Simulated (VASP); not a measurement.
Computed with LDA (Ceperley-Alder, Perdew-Zunger), VASP's LDA PAW potentials (set 64) (plane waves; VASP).

VASP ran on this input.

**KPOINTS**
```
Automatic mesh
0
Gamma
6 6 6
0 0 0
```

### POSCAR
```
Mg2Si
1
   -0.0000000000     3.1208705102     3.1208705102
    3.1208705102     0.0000000000     3.1208705102
    3.1208705102     3.1208705102     0.0000000000
Mg Si
2 1
Direct
  0.2500000000   0.2500000000   0.2500000000
  0.7500000000   0.7500000000   0.7500000000
  0.0000000000   1.0000000000   1.0000000000
```

**INCAR**
```
# general
SYSTEM=Mg2Si
PREC  =Accurate
ENCUT =400   # plane-wave cut-off (eV)
LREAL =.FALSE.   # projection in real space or not
LASPH =.TRUE.   # aspherical one-centre terms

# electronic loop
EDIFF =1E-6   # SCF stop (eV)
NELM  =100
ALGO  =Normal   # blocked Davidson

# smearing
ISMEAR=0
SIGMA =0.05

# ions
IBRION=2   # conjugate gradients
NSW   =60
ISIF  =3
EDIFFG=-0.02

# output
LWAVE =.FALSE.
LCHARG=.FALSE.
```

POTCAR, in this order: Mg Si (LDA.64 set). Program: vasp_std.

Output of the run:

OSZICAR:
```
       N       E                     dE             d eps       ncg     rms          rms(c)
DAV:   1     0.338678991823E+01    0.33868E+01   -0.26091E+03   256   0.606E+02
DAV:   2    -0.104384114305E+02   -0.13825E+02   -0.13018E+02   400   0.620E+01
DAV:   3    -0.107370000694E+02   -0.29859E+00   -0.29859E+00   288   0.105E+01
DAV:   4    -0.107383574714E+02   -0.13574E-02   -0.13574E-02   416   0.892E-01
DAV:   5    -0.107383615274E+02   -0.40560E-05   -0.40559E-05   320   0.312E-02    0.369E+00
DAV:   6    -0.101979093467E+02    0.54045E+00   -0.13333E+00   280   0.483E+00    0.203E+00
DAV:   7    -0.101147267724E+02    0.83183E-01   -0.40692E-01   344   0.281E+00    0.970E-01
DAV:   8    -0.101100374452E+02    0.46893E-02   -0.11406E-02   272   0.756E-01    0.188E-01
DAV:   9    -0.101099290021E+02    0.10844E-03   -0.47893E-04   296   0.122E-01    0.114E-01
DAV:  10    -0.101099368104E+02   -0.78082E-05   -0.55911E-05   352   0.429E-02    0.633E-02
DAV:  11    -0.101099358142E+02    0.99611E-06   -0.16822E-06   296   0.906E-03
   1 F= -.10109936E+02 E0= -.10109769E+02  d E =-.101099E+02
       N       E                     dE             d eps       ncg     rms          rms(c)
DAV:   1    -0.101102213155E+02   -0.28451E-03   -0.30926E-03   304   0.311E-01    0.458E-02
DAV:   2    -0.101101155481E+02    0.10577E-03   -0.30579E-04   280   0.855E-02    0.241E-02
DAV:   3    -0.101100992635E+02    0.16285E-04   -0.75875E-05   320   0.402E-02    0.499E-03
DAV:   4    -0.101100981436E+02    0.11199E-05   -0.18163E-06   288   0.100E-02    0.333E-03
DAV:   5    -0.101100977284E+02    0.41524E-06   -0.15004E-07   184   0.266E-03
   2 F= -.10110098E+02 E0= -.10109947E+02  d E =-.161914E-03
```

OUTCAR:
```
------------------------ aborting loop because EDIFF is reached ----------------------------------------
  FORCE on cell =-STRESS in cart. coord.  units (eV):
  Direction    XX          YY          ZZ          XY          YZ          ZX
  --------------------------------------------------------------------------------------
  Total       -0.0086171     -0.0086171     -0.0086171     -0.0000000     -0.0000000      0.0000000
  in kB       -0.2261643     -0.2261643     -0.2261643     -0.0000000     -0.0000000      0.0000000
  external PRESSURE =      -0.2261643 kB  Pullay stress =       0.0000000 kB
  volume of cell :       61.04
      direct lattice vectors                 reciprocal lattice vectors
    -0.000000000  3.125167337  3.125167337    -0.159991433  0.159991433  0.159991433
     3.125167337 -0.000000000  3.125167337     0.159991433 -0.159991433  0.159991433
     3.125167337  3.125167337 -0.000000000     0.159991433  0.159991433 -0.159991433
  FREE ENERGIE OF THE ION-ELECTRON SYSTEM (eV)
  ---------------------------------------------------
  free  energy   TOTEN  =       -10.1100977284 eV

  energy  without entropy=      -10.1097954775  energy(sigma->0) =      -10.10994660

 reached required accuracy - stopping structural energy minimisation
```
(Selected blocks of OUTCAR.)

File CONTCAR:
```
Mg2Si
   1.00000000000000
    -0.0000000000000000    3.1251673371127873    3.1251673371127873
     3.1251673371127873   -0.0000000000000000    3.1251673371127873
     3.1251673371127873    3.1251673371127873   -0.0000000000000000
  Mg              Si
     2     1
Direct
     0.2500000000000000    0.2500000000000000    0.2500000000000000
     0.7500000000000000    0.7500000000000000    0.7500000000000000
     1.0000000000000000    0.0000000000000000    1.0000000000000000
```

**OUTCAR**
```
 val. band max:        3.7960685084   @ k =   0.0000   0.0000   0.0000

 cond. band min:       3.8936716123   @ k =   0.5000   0.5000   0.0000


 Fermi energy:         3.8448700530

 k-point     1 :       0.0000    0.0000    0.0000
  band No.  band energies     occupation
      1      -5.5366      2.00000
      2       3.7961      1.83251
      3       3.7961      1.83251
      4       3.7961      1.83251
      5       5.8273      0.00000
      6       6.3615      0.00000
      7       6.3615      0.00000
      8       6.3615      0.00000

 k-point     2 :       0.1667    0.0000    0.0000
  band No.  band energies     occupation
      1      -5.2773      2.00000
      2       2.0448      2.00000
      3       3.5385      2.00000
      4       3.5385      2.00000
      5       5.7879      0.00000
      6       6.7787      0.00000
      7       6.7787      0.00000
      8       7.7460      0.00000

 k-point     3 :       0.3333    0.0000    0.0000
  band No.  band energies     occupation
      1      -4.5805      2.00000
      2      -0.0816      2.00000
      3       3.1970      2.00000
      4       3.1970      2.00000
      5       5.3015      0.00000
      6       6.5995      0.00000
      7       6.5995      0.00000
      8       9.0546      0.00000

 k-point     4 :       0.5000    0.0000    0.0000
  band No.  band energies     occupation
      1      -4.0178      2.00000
      2      -1.1480      2.00000
      3       3.0717      2.00000
      4       3.0717      2.00000
      5       5.1207      0.00000
      6       6.3227      0.00000
      7       6.3227      0.00000
      8       8.8269      0.00000

 k-point     5 :       0.1667    0.1667    0.0000
  band No.  band energies     occupation
      1      -5.1902      2.00000
      2       2.3158      2.00000
      3       2.9950      2.00000
      4       2.9950      2.00000
      5       5.5578      0.00000
      6       6.5805      0.00000
      7       7.6285      0.00000
...
```

The compound is Mg2Si in the antifluorite structure. This run relaxes it. Symmetry was kept, so distortions that lower it aren't found. The start is the result of an earlier pass.
